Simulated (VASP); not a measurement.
# Be3PbO (Pm-3m) in VASP: notebook

Be3PbO is run at these levels: PBEsol; tasks: single point, relaxation of cell and atoms.

Everything below comes from runs of VASP 6.6.1. Logs are shortened: lines on timing, memory, paths and dates and some standing lists are left out, and cuts for length are marked.

## (1) The cell of the first run

Symmetry: Pm-3m, No. 221, cubic system. Conventional cell: a = 3.863 Å, b = 3.863 Å, c = 3.863 Å, α = 90.00°, β = 90.00°, γ = 90.00°. Pb (site symmetry m-3m) has 12 Be at 2.73 Å and 8 O at 3.35 Å within 3.6 Å. O (site symmetry m-3m) has 6 Be at 1.93 Å within 2.6 Å. Within 2.6 Å of Be (site symmetry 4/mmm) lie 2 O at 1.93 Å.

## (2) Single point, PBEsol

INCAR

```
SYSTEM = Be3PbO
ALGO = Normal
EDIFF = 1E-7
ENCUT = 520
GGA = PS
ISIF = 2
ISMEAR = -1
LASPH = .True.
LCHARG = .False.
LREAL = .False.
LWAVE = .False.
NBANDS = 21
NELM = 100
PREC = Accurate
SIGMA = 0.05
```

KPOINTS

```
k-points
0
Gamma
  5 5 5
  0 0 0
```

POSCAR

```
Be3PbO
1.0
    3.8630565319      0.0000000000      0.0000000000
    0.0000000000      3.8630565319      0.0000000000
    0.0000000000      0.0000000000      3.8630565319
Pb O Be
1 1 3
Direct
    0.0000000000      0.0000000000      0.0000000000
    0.5000000000      0.5000000000      0.5000000000
    0.5000000000      0.5000000000      0.0000000000
    0.0000000000      0.5000000000      0.5000000000
    0.5000000000      0.0000000000      0.5000000000
```

Potentials or basis: VASP PAW PBE potentials, release 64 (Pb_d, O, Be).

Run with:

```sh
> cat potpaw_PBE.64/Pb_d/POTCAR potpaw_PBE.64/O/POTCAR potpaw_PBE.64/Be/POTCAR > POTCAR
> mpirun -np 1 vasp_std > vasp.out
```

OUTCAR:

```text
SYSTEM = Be3PbO
   EDIFF = 1E-7
   ENCUT = 520
   GGA = PS
   ISIF = 2
   ISMEAR = -1
   LASPH = .True.
   LREAL = .False.
   NELM = 100
   PREC = Accurate

 ion  position               nearest neighbor table
   1  0.000  0.000  0.000-   3 2.73   4 2.73   5 2.73   4 2.73   5 2.73   3 2.73   4 2.73   4 2.73
                             3 2.73   5 2.73   5 2.73   3 2.73
   2  0.500  0.500  0.500-   3 1.93   4 1.93   5 1.93   3 1.93   5 1.93   4 1.93
   3  0.500  0.500  0.000-   2 1.93   2 1.93   1 2.73   1 2.73   1 2.73   1 2.73
   4  0.000  0.500  0.500-   2 1.93   2 1.93   1 2.73   1 2.73   1 2.73   1 2.73
   5  0.500  0.000  0.500-   2 1.93   2 1.93   1 2.73   1 2.73   1 2.73   1 2.73

  LATTYP: Found a simple cubic cell.
 ALAT       =     3.8630565319

  Lattice vectors:

 A1 = (   3.8630565319,   0.0000000000,   0.0000000000)
 A2 = (   0.0000000000,   3.8630565319,   0.0000000000)
 A3 = (   0.0000000000,   0.0000000000,   3.8630565319)

Analysis of symmetry for initial positions (statically):
=====================================================================
 Subroutine PRICEL returns:
 Original cell was already a primitive cell.

 Routine SETGRP: Setting up the symmetry group for a
 simple cubic supercell.

 Subroutine GETGRP returns: Found 48 space group operations
 (whereof 48 operations were pure point group operations)
 out of a pool of 48 trial point group operations.

The static configuration has the point symmetry O_h .

Analysis of symmetry for dynamics (positions and initial velocities):
=====================================================================
 Subroutine PRICEL returns:
 Original cell was already a primitive cell.

 Routine SETGRP: Setting up the symmetry group for a
 simple cubic supercell.

 Subroutine GETGRP returns: Found 48 space group operations
 (whereof 48 operations were pure point group operations)
 out of a pool of 48 trial point group operations.

The dynamic configuration has the point symmetry O_h .

 Subroutine INISYM returns: Found 48 space group operations
 (whereof 48 operations are pure point group operations),
 and found     1 'primitive' translations

----------------------------------------------------------------------------------------

                                     Primitive cell

  volume of cell :      57.6492

  direct lattice vectors                    reciprocal lattice vectors
     3.863056532  0.000000000  0.000000000     0.258862378  0.000000000  0.000000000
     0.000000000  3.863056532  0.000000000     0.000000000  0.258862378  0.000000000
     0.000000000  0.000000000  3.863056532     0.000000000  0.000000000  0.258862378

  length of vectors
     3.863056532  3.863056532  3.863056532     0.258862378  0.258862378  0.258862378

  position of ions in fractional coordinates (direct lattice)
     0.000000000  0.000000000  0.000000000
     0.500000000  0.500000000  0.500000000
     0.500000000  0.500000000  0.000000000
     0.000000000  0.500000000  0.500000000
     0.500000000  0.000000000  0.500000000

  ion indices of the primitive-cell ions
   primitive index   ion index
                 1           1
                 2           2
                 3           3
                 4           4
                 5           5

----------------------------------------------------------------------------------------

 KPOINTS: k-points

Automatic generation of k-mesh.
 Grid dimensions read from file:
 generate k-points for:    5    5    5

 Generating k-lattice:

  Cartesian coordinates                     Fractional coordinates (reciprocal lattice)
     0.051772476  0.000000000  0.000000000     0.200000000  0.000000000  0.000000000
     0.000000000  0.051772476  0.000000000     0.000000000  0.200000000  0.000000000
     0.000000000  0.000000000  0.051772476     0.000000000  0.000000000  0.200000000

  Length of vectors
     0.051772476  0.051772476  0.051772476

  Shift w.r.t. Gamma in fractional coordinates (k-lattice)
     0.000000000  0.000000000  0.000000000

 Subroutine IBZKPT returns following result:
 ===========================================

 Found     10 irreducible k-points:

 Following reciprocal coordinates:
            Coordinates               Weight
  0.000000  0.000000  0.000000      1.000000
  0.200000  0.000000  0.000000      6.000000
  0.400000  0.000000  0.000000      6.000000
  0.200000  0.200000  0.000000     12.000000
  0.400000  0.200000  0.000000     24.000000
  0.400000  0.400000  0.000000     12.000000
  0.200000  0.200000  0.200000      8.000000
  0.400000  0.200000  0.200000     24.000000
  0.400000  0.400000  0.200000     24.000000
  0.400000  0.400000  0.400000      8.000000
   k-points           NKPTS =     10   k-points in BZ     NKDIM =     10   number of bands    NBANDS=     21
   number of dos      NEDOS =    301   number of ions     NIONS =      5
   total plane-waves  NPLWV =  27000
   dimension x,y,z NGX =    30 NGY =   30 NGZ =   30
   dimension x,y,z NGXF=    60 NGYF=   60 NGZF=   60
   ions per type =               1   1   3
   NGX,Y,Z   is equivalent  to a cutoff of  12.91, 12.91, 12.91 a.u.
   NGXF,Y,Z  is equivalent  to a cutoff of  25.82, 25.82, 25.82 a.u.
 SYSTEM =  Be3PbO
   PREC   = accura    normal or accurate (medium, high low for compatibility)
   ISTART =      0    job   : 0-new  1-cont  2-samecut
   ICHARG =      2    charge: 1-file 2-atom 10-const
   ISPIN  =      1    spin polarized calculation?
   LNONCOLLINEAR =      F non collinear calculations
   LSORBIT =      F    spin-orbit coupling
   LASPH  =      T    aspherical Exc in radial PAW
   ENCUT  =  520.0 eV  38.22 Ry    6.18 a.u.   7.18  7.18  7.18*2*pi/ulx,y,z
   NELM   =    100;   NELMIN=  2; NELMDL= -5     # of ELM steps
   EDIFF  = 0.1E-06   stopping-criterion for ELM
   LREAL  =      F    real-space projection
   EDIFFG = 0.1E-05   stopping-criterion for IOM
   NSW    =      0    number of steps for IOM
   IBRION =     -1    ionic relax: 0-MD 1-quasi-New 2-CG
   NFREE  =      0    steps in history (QN), initial steepest desc. (CG)
   ISIF   =      2    stress and relaxation
   ISYM   =      2    0-nonsym 1-usesym 2-fastsym
   POTIM  = 0.5000    time-step for ionic-motion
   TEBEG  =    0.0;   TEEND  =   0.0 temperature during run
   PSTRESS=    0.0 pullay stress
   NELECT =      26.0000    total number of electrons
   NUPDOWN=      -1.0000    fix difference up-down
   EMIN   =  10.00;   EMAX   =-10.00  energy-range for DOS
   EFERMI =   0.00;   METHOD = LEGACY
   ISMEAR =    -1;   SIGMA  =   0.05  broadening in eV -4-tet -1-fermi 0-gaus
   EFERMI_NEDOS =   21; number of points for ismear=-14 and -15
   IALGO  =     38    algorithm
   IMIX   =      4    mixing-type and parameters
     AMIX     =   0.40;   BMIX     =  1.00
     AMIX_MAG =   1.60;   BMIX_MAG =  1.00
  volume/ion in A,a.u.               =      11.53        77.81
  Fermi-wavevector in a.u.,A,eV,Ry     =   1.255456  2.372468 21.445097  1.576170
  Thomas-Fermi vector in A             =   2.389212
   LORBIT       =      0    0 simple, 1 ext, 2 COOP (PROOUT), +10 PAW based schemes
   GGA     = PS    functional components
   LHFCALC =     F    Hartree Fock is set to
   AEXX    =    0.0000 exact exchange contribution
   IVDW    =     0    specifies the selected vdW correction
   LEPSILON=     F    determine dielectric tensor
   LRPA    =     F    only Hartree local field effects (RPA)
 non-spin polarized calculation
  energy-cutoff  :      520.00
  volume of cell :       57.65
 maximum number of plane-waves:      1562
 NGX is ok and might be reduce to    30
   NGX = 15   NGY = 15   NGZ = 15

 number of electron      26.0000005 magnetization

 Free energy of the ion-electron system (eV)
  ---------------------------------------------------
  ext. energy  EPLUGINS =         0.00000000
  ---------------------------------------------------
  free energy    TOTEN  =       -21.53349015 eV

  energy without entropy =      -21.52801473  energy(sigma->0) =      -21.53075244

 E-fermi :   8.6971     XC(G=0): -11.0495

 val. band max:        8.5694463104   @ k =   0.4000   0.4000   0.0000
 cond. band min:       8.8613824316   @ k =   0.4000   0.4000   0.2000
 fundamental gap:      0.2919361212
 Fermi energy:         8.6971182853

 k-point     1 :       0.0000    0.0000    0.0000
  band No.  band energies     occupation
      1     -12.4509      2.00000
      2      -8.5250      2.00000
      3      -8.5250      2.00000
      4      -8.3990      2.00000
      5      -8.3990      2.00000
      6      -8.3990      2.00000
[... 13 lines left out ...]
     20      18.1501      0.00000
     21      18.1501      0.00000

 k-point     2 :       0.2000    0.0000    0.0000
  band No.  band energies     occupation
      1     -12.4319      2.00000
      2      -8.5242      2.00000
      3      -8.4798      2.00000
      4      -8.4241      2.00000
      5      -8.4241      2.00000
      6      -8.3972      2.00000
[... 13 lines left out ...]
     20      17.4220      0.00000
     21      17.4361      0.00000

 k-point     3 :       0.4000    0.0000    0.0000
  band No.  band energies     occupation
      1     -12.4009      2.00000
      2      -8.5228      2.00000
      3      -8.4643      2.00000
      4      -8.4643      2.00000
      5      -8.4087      2.00000
      6      -8.3944      2.00000
[... 13 lines left out ...]
     20      16.2735      0.00000
     21      16.5930      0.00000

 k-point     4 :       0.2000    0.2000    0.0000
  band No.  band energies     occupation
      1     -12.4200      2.00000
      2      -8.5016      2.00000
      3      -8.4534      2.00000
      4      -8.4410      2.00000
      5      -8.4236      2.00000
      6      -8.4191      2.00000
[... 13 lines left out ...]
     20      16.2347      0.00000
     21      16.2550      0.00000

 k-point     5 :       0.4000    0.2000    0.0000
  band No.  band energies     occupation
      1     -12.4007      2.00000
      2      -8.4928      2.00000
      3      -8.4674      2.00000
      4      -8.4599      2.00000
      5      -8.4168      2.00000
      6      -8.3846      2.00000
[... 13 lines left out ...]
     20      14.8971      0.00000
     21      16.4141      0.00000

 k-point     6 :       0.4000    0.4000    0.0000
  band No.  band energies     occupation
      1     -12.4004      2.00000
      2      -8.4723      2.00000
      3      -8.4660      2.00000
      4      -8.4535      2.00000
      5      -8.4518      2.00000
      6      -8.3249      2.00000
[... 13 lines left out ...]
     20      15.5618      0.00000
     21      15.6298      0.00000

 k-point     7 :       0.2000    0.2000    0.2000
  band No.  band energies     occupation
      1     -12.4115      2.00000
      2      -8.4522      2.00000
      3      -8.4522      2.00000
      4      -8.4441      2.00000
      5      -8.4441      2.00000
      6      -8.4323      2.00000
[... 13 lines left out ...]
     20      14.6390      0.00000
     21      17.8817      0.00000

 k-point     8 :       0.4000    0.2000    0.2000
  band No.  band energies     occupation
      1     -12.3980      2.00000
      2      -8.4849      2.00000
      3      -8.4572      2.00000
      4      -8.4493      2.00000
      5      -8.4389      2.00000
      6      -8.3726      2.00000
[... 13 lines left out ...]
     20      15.8617      0.00000
     21      16.4015      0.00000

 k-point     9 :       0.4000    0.4000    0.2000
  band No.  band energies     occupation
      1     -12.3937      2.00000
      2      -8.4953      2.00000
      3      -8.4777      2.00000
      4      -8.4670      2.00000
      5      -8.4101      2.00000
      6      -8.3228      2.00000
[... 13 lines left out ...]
     20      15.7084      0.00000
     21      16.0153      0.00000

 k-point    10 :       0.4000    0.4000    0.4000
  band No.  band energies     occupation
      1     -12.3827      2.00000
      2      -8.5186      2.00000
      3      -8.5186      2.00000
      4      -8.5024      2.00000
      5      -8.3195      2.00000
      6      -8.3195      2.00000
[... 13 lines left out ...]
     20      16.0352      0.00000
     21      16.8346      0.00000

------------------------ aborting loop because EDIFF is reached ----------------------------------------

  FORCE on cell =-STRESS in cart. coord.  units (eV):
  Direction    XX          YY          ZZ          XY          YZ          ZX
  --------------------------------------------------------------------------------------
  -------------------------------------------------------------------------------------
  Total       -0.7801489     -0.7801489     -0.7801489      0.0000000      0.0000000     -0.0000000
  in kB      -21.6817780    -21.6817780    -21.6817780      0.0000000      0.0000000     -0.0000000
  external PRESSURE =     -21.6817780 kB  Pullay stress =       0.0000000 kB

 VOLUME and BASIS-vectors are now :
 -----------------------------------------------------------------------------
  energy-cutoff  :      520.00
  volume of cell :       57.65
      direct lattice vectors                 reciprocal lattice vectors
     3.863056532  0.000000000  0.000000000     0.258862378  0.000000000  0.000000000
     0.000000000  3.863056532  0.000000000     0.000000000  0.258862378  0.000000000
     0.000000000  0.000000000  3.863056532     0.000000000  0.000000000  0.258862378

 POSITION                                       TOTAL-FORCE (eV/Angst)
 -----------------------------------------------------------------------------------
      0.00000      0.00000      0.00000         0.000000      0.000000      0.000000
      1.93153      1.93153      1.93153         0.000000      0.000000      0.000000
      1.93153      1.93153      0.00000         0.000000      0.000000      0.000000
      0.00000      1.93153      1.93153         0.000000      0.000000      0.000000
      1.93153      0.00000      1.93153         0.000000      0.000000      0.000000
 -----------------------------------------------------------------------------------
    total drift:                                0.000000      0.000000      0.000000

  FREE ENERGIE OF THE ION-ELECTRON SYSTEM (eV)
  ---------------------------------------------------
  free  energy   TOTEN  =       -21.5334901524 eV

  energy  without entropy=      -21.5280147257  energy(sigma->0) =      -21.53075244
```

Run time: 10 s. Hardware: 1 thread of Intel Xeon 6975P-C (Granite Rapids), shared host; peak memory 0.17 GiB.

Results:

```
Free energy            : -21.5335 eV
Pressure               : -2.2 GPa
Band gap on the k mesh : 0.29 eV, indirect (least direct gap 0.64 eV)
```

Levels at points of the mesh, in eV from the valence-band top:
| k point | band 11 | band 12 | band 13 | band 14 | band 15 | band 16 |
| --- | --- | --- | --- | --- | --- | --- |
| (0.00, 0.00, 0.00) | -0.62 | -0.62 | -0.62 | 0.66 | 0.66 | 2.87 |

Caveat: the PAW data sets were made with another functional, which shifts forces and pressure a little; spin-orbit coupling is left out, which moves the levels of the heavy elements. A k mesh can miss the band edges.

(Part 1 of 2 ends here.)
